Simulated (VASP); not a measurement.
Method: PBE GGA, VASP's PBE PAW potentials (set 64) (plane waves; VASP 6.6.1).

The input files of a VASP run:

File KPOINTS:
```
K-points
0
Gamma
1 1 1
```

INCAR:
```
ALGO = Fast
EDIFF = 1E-6
ENCUT = 400
GGA = PE
ISMEAR = 0
ISPIN = 2
ISYM = 0
LASPH = .TRUE.
LCHARG = .FALSE.
LHYPERFINE = .TRUE.
LMAXMIX = 4
LORBIT = 11
LREAL = Auto
LWAVE = .FALSE.
MAGMOM = 63*0.0317
NELECT = 254.0
NELM = 100
NELMIN = 4
NUPDOWN = 2
PREC = Normal
SIGMA = 0.05
SYSTEM = SnGe62
```

**POSCAR**
```
SnGe62
1
   11.5673955216     0.0000000000     0.0000000000
    0.0000000000    11.5673955216     0.0000000000
    0.0000000000     0.0000000000    11.5673955216
Ge Sn
62 1
Direct
  0.4991136679   0.0011676400   0.0012333534
  0.6231504142   0.1303487338   0.1303947762
  0.7481244084   0.2519437334   0.0025308588
  0.8697452877   0.3769972160   0.1303213559
  0.7480551811   0.0025647093   0.2521302424
  0.8696205181   0.1304645537   0.3771492535
  0.0002155325   0.9999604274   0.9999001135
  0.1219402430   0.1264964740   0.1264309599
  0.2499214455   0.2478084383   0.0007741063
  0.3754119155   0.3759291756   0.1255979400
  0.5007222030   0.4994522214   0.0000836995
  0.6242261127   0.6247097831   0.1256146447
  0.7524448627   0.7501713197   0.0007662951
  0.8737034014   0.8782460633   0.1263633687
  0.2499022765   0.0007440932   0.2477113826
  0.3754685344   0.1256413207   0.3757715738
  0.5021427087   0.2599157045   0.2597036587
  0.7401716298   0.4979442508   0.2596681210
  0.8744622429   0.6246092003   0.3757093991
  0.5006861206   0.0002382897   0.4994428999
  0.6242228418   0.1256539581   0.6247731789
  0.7403223639   0.2599970618   0.4982610334
  0.8745602355   0.3760071790   0.6248488603
  0.7523757453   0.0007023354   0.7501629193
  0.8736748499   0.1263772619   0.8781085495
  0.9989345444   0.5010302980   0.0012595463
  0.1246407843   0.6265646394   0.1241814554
  0.2505105260   0.7495142344   0.9977488812
  0.3735528032   0.8754177823   0.1241274899
  0.9974331409   0.2520719399   0.2521360332
  0.1247122707   0.3757235227   0.3757203127
  0.2482350303   0.4996577838   0.2476861221
  0.3758031237   0.6242912195   0.3677236839
  0.5004859931   0.7518242627   0.2477216955
  0.6243529222   0.8753925066   0.3757837407
  0.9988829574   0.0011827611   0.5010969420
  0.1246702709   0.1241804324   0.6266099869
  0.2482827055   0.2476178087   0.4995675992
  0.3756399189   0.3675963571   0.6243696574
  0.6325944352   0.6243748654   0.6243793306
  0.7525074857   0.7517454720   0.4994806454
  0.8758953482   0.8753643267   0.6265400810
  0.2504493620   0.9977520794   0.7497565489
  0.3735636160   0.1241314392   0.8756196304
  0.5003803455   0.2476639769   0.7518704961
  0.6243955794   0.3757018509   0.8753862947
  0.7525021215   0.4997030920   0.7519871962
  0.8760867642   0.6265733845   0.8756614878
  0.9993333768   0.7502256183   0.2476869856
  0.1250036283   0.8750739366   0.3748564589
  0.9999283229   0.4994968572   0.4994186552
  0.1254500061   0.6238908550   0.6238272146
  0.2528375964   0.7474227976   0.5001754178
  0.3763443088   0.8747370083   0.6238945662
  0.9993954293   0.2477012760   0.7502584531
  0.1250514825   0.3748842262   0.8750184262
  0.2526727858   0.5002906426   0.7473647801
  0.3763295939   0.6238833818   0.8745608338
  0.5000031017   0.7474307200   0.7473407267
  0.6253164385   0.8750110844   0.8750578108
  0.0023021752   0.7496455091   0.7496909171
  0.1247641449   0.8752941251   0.8754134815
  0.5293378168   0.4707487818   0.4709078705
```

POTCAR, in this order: Ge Sn (PBE.64 set). Program: vasp_gam. Read from the step before: WAVECAR.

The cell is charged, with a uniform compensating background, so its total energy and pressure depend on the arbitrary zero of the average potential, and the pressure isn't a physical stress of the crystal. NUPDOWN holds the cell moment at 2 μB, so this triplet need not be the ground state.  The supercell is sampled at Γ alone, which is coarse: total energies, pressure and levels can be off, energies of defects by several tenths of an eV.

Task: Estimate the energy per atom (σ→0), pressure.

Result: 
```
Property                       Result
---------------------  --------------
energy per atom (σ→0)  -4.242 eV/atom
pressure                     3.19 GPa
```

### OSZICAR
```
       N       E                     dE             d eps       ncg     rms          rms(c)
DAV:   1    -0.267233864664E+03   -0.26723E+03   -0.20565E-05   816   0.106E-02    0.386E-03
RMM:   2    -0.267233862207E+03    0.24572E-05   -0.75340E-06   607   0.415E-03    0.149E-03
RMM:   3    -0.267233862130E+03    0.76918E-07   -0.49960E-06   564   0.240E-03    0.833E-04
RMM:   4    -0.267233862152E+03   -0.21181E-07   -0.52876E-07   354   0.112E-03
   1 F= -.26723386E+03 E0= -.26722631E+03  d E =-.151058E-01  mag=     2.0000
```

The cell is a supercell with a defect, built from Ge (diamond): Sn_Ge-vac_Ge, charge -2.
